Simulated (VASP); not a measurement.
Computed with r2SCAN meta-GGA, VASP's PBE PAW potentials (set 64) (plane waves; VASP 6.6.1).

VASP ran on this input.

### POSCAR
```
TeO2
1
    4.7739396915     0.0000000000     0.0000000000
    0.0000000000     4.8937127350     0.0000000000
    0.0000000000     0.0000000000     7.6597052810
Te O
4 8
Direct
  0.7221037906   0.5280154548   0.3762032162
  0.7778962094   0.4719845452   0.8762032162
  0.2221037906   0.9719845452   0.6237967838
  0.2778962094   0.0280154548   0.1237967838
  0.5208994401   0.1327658322   0.9417399216
  0.9791005599   0.8672341678   0.4417399216
  0.0208994401   0.3672341678   0.0582600784
  0.4791005599   0.6327658322   0.5582600784
  0.3971550768   0.2491849109   0.3111041549
  0.1028449232   0.7508150891   0.8111041549
  0.8971550768   0.2508150891   0.6888958451
  0.6028449232   0.7491849109   0.1888958451
```

File KPOINTS:
```
Automatic mesh
0
gamma
4 4 3
0 0 0
```

**INCAR**
```
LREAL  =  .FALSE.
SIGMA  =  0.05   # width (eV)
LMAXMIX  =  4   # l cut-off of mixed one-centre charges
NSW  =  60   # most ionic steps
ISIF  =  3
LASPH  =  .TRUE.   # aspherical one-centre terms
EDIFFG  =  -0.02
LCHARG  =  .FALSE.
ALGO  =  Normal
IBRION  =  2
EDIFF  =  1E-6
NELM  =  100
ISMEAR  =  0
LWAVE  =  .FALSE.
ENCUT  =  520
METAGGA  =  R2SCAN
PREC  =  Accurate
SYSTEM  =  TeO2
LMIXTAU  =  .TRUE.
```

POTCAR, in this order: Te O (PBE.64 set). Program: vasp_std.

Output

OSZICAR:
```
       N       E                     dE             d eps       ncg     rms          rms(c)
DAV:   1     0.399872470946E+03    0.39987E+03   -0.37209E+04  1548   0.157E+03
DAV:   2    -0.154871552417E+03   -0.55474E+03   -0.54559E+03  1952   0.326E+02
DAV:   3    -0.198469649503E+03   -0.43598E+02   -0.43338E+02  1781   0.996E+01
DAV:   4    -0.199348301539E+03   -0.87865E+00   -0.87619E+00  2120   0.140E+01
DAV:   5    -0.199360355948E+03   -0.12054E-01   -0.12046E-01  1802   0.169E+00    0.464E+01
DAV:   6    -0.173009915798E+03    0.26350E+02   -0.59913E+01  1652   0.341E+01    0.288E+01
DAV:   7    -0.161600955182E+03    0.11409E+02   -0.75014E+00  1818   0.127E+01    0.147E+01
DAV:   8    -0.168863451906E+03   -0.72625E+01   -0.40366E+00  1628   0.111E+01    0.105E+01
DAV:   9    -0.159250101083E+03    0.96134E+01   -0.37498E+00  1602   0.102E+01    0.971E+00
DAV:  10    -0.162458742670E+03   -0.32086E+01   -0.15076E+00  1629   0.741E+00    0.230E+00
DAV:  11    -0.162522310937E+03   -0.63568E-01   -0.23822E-02  1960   0.862E-01    0.936E-01
DAV:  12    -0.162527515600E+03   -0.52047E-02   -0.95066E-03  1746   0.657E-01    0.557E-01
DAV:  13    -0.162620976209E+03   -0.93461E-01   -0.34472E-02  1623   0.148E+00    0.345E-01
DAV:  14    -0.162628170391E+03   -0.71942E-02   -0.40964E-03  1792   0.454E-01    0.112E-01
DAV:  15    -0.162628281196E+03   -0.11081E-03   -0.11429E-04  2068   0.539E-02    0.912E-02
DAV:  16    -0.162628356592E+03   -0.75395E-04   -0.21745E-06  1376   0.857E-03    0.911E-02
DAV:  17    -0.162628451088E+03   -0.94497E-04   -0.38051E-06  1493   0.144E-02    0.948E-02
DAV:  18    -0.162628969667E+03   -0.51858E-03   -0.22453E-04  1647   0.962E-02    0.699E-01
DAV:  19    -0.162629819315E+03   -0.84965E-03   -0.18192E-04  1620   0.123E-01    0.793E-01
DAV:  20    -0.162630059611E+03   -0.24030E-03   -0.25728E-04  1629   0.110E-01    0.491E-01
DAV:  21    -0.162630065746E+03   -0.61346E-05   -0.22134E-05  1656   0.386E-02    0.325E-01
DAV:  22    -0.162630067348E+03   -0.16021E-05   -0.83050E-06  1647   0.282E-02    0.285E-01
DAV:  23    -0.162630077131E+03   -0.97827E-05   -0.10813E-05  1626   0.291E-02    0.201E-01
DAV:  24    -0.162630077521E+03   -0.38991E-06   -0.24131E-06  1336   0.139E-02
   1 F= -.16263008E+03 E0= -.16263008E+03  d E =-.162630E+03
```

File OUTCAR:
```
------------------------ aborting loop because EDIFF is reached ----------------------------------------
  FORCE on cell =-STRESS in cart. coord.  units (eV):
  Direction    XX          YY          ZZ          XY          YZ          ZX
  --------------------------------------------------------------------------------------
  Total       -0.0208541     -0.0715645      0.0288933      0.0000000      0.0000000      0.0000000
  in kB       -0.1867126     -0.6407380      0.2586903      0.0000000      0.0000000      0.0000000
  external PRESSURE =      -0.1895868 kB  Pullay stress =       0.0000000 kB
  volume of cell :      178.95
      direct lattice vectors                 reciprocal lattice vectors
     4.773939691  0.000000000  0.000000000     0.209470598  0.000000000  0.000000000
     0.000000000  4.893712735  0.000000000     0.000000000  0.204343829  0.000000000
     0.000000000  0.000000000  7.659705281     0.000000000  0.000000000  0.130553326
 POSITION                                       TOTAL-FORCE (eV/Angst)
 -----------------------------------------------------------------------------------
      3.44728      2.58396      2.88161         0.000041      0.000209     -0.013870
      3.71363      2.30976      6.71146        -0.000041     -0.000209     -0.013870
      1.06031      4.75661      4.77810         0.000041     -0.000209      0.013870
      1.32666      0.13710      0.94825        -0.000041      0.000209      0.013870
      2.48674      0.64972      7.21345         0.010780      0.001581     -0.002898
      4.67417      4.24399      3.38360        -0.010780     -0.001581     -0.002898
      0.09977      1.79714      0.44626         0.010780     -0.001581      0.002898
      2.28720      3.09657      4.27611        -0.010780      0.001581      0.002898
      1.89599      1.21944      2.38297        -0.007567      0.012450     -0.005772
      0.49098      3.67427      6.21282         0.007567     -0.012450     -0.005772
      4.28296      1.22742      5.27674        -0.007567     -0.012450      0.005772
      2.87795      3.66630      1.44689         0.007567      0.012450      0.005772
 -----------------------------------------------------------------------------------
    total drift:                               -0.000000      0.000000     -0.000000
  FREE ENERGIE OF THE ION-ELECTRON SYSTEM (eV)
  ---------------------------------------------------
  free  energy   TOTEN  =      -162.6300775206 eV

  energy  without entropy=     -162.6300775206  energy(sigma->0) =     -162.63007752

 reached required accuracy - stopping structural energy minimisation
```
(Selected blocks of OUTCAR.)

The structure comes from a computed database's TeO2 entry (P2_12_12_1); how it stands against other phases isn't given here. It was relaxed first. The start is the result of an earlier pass.
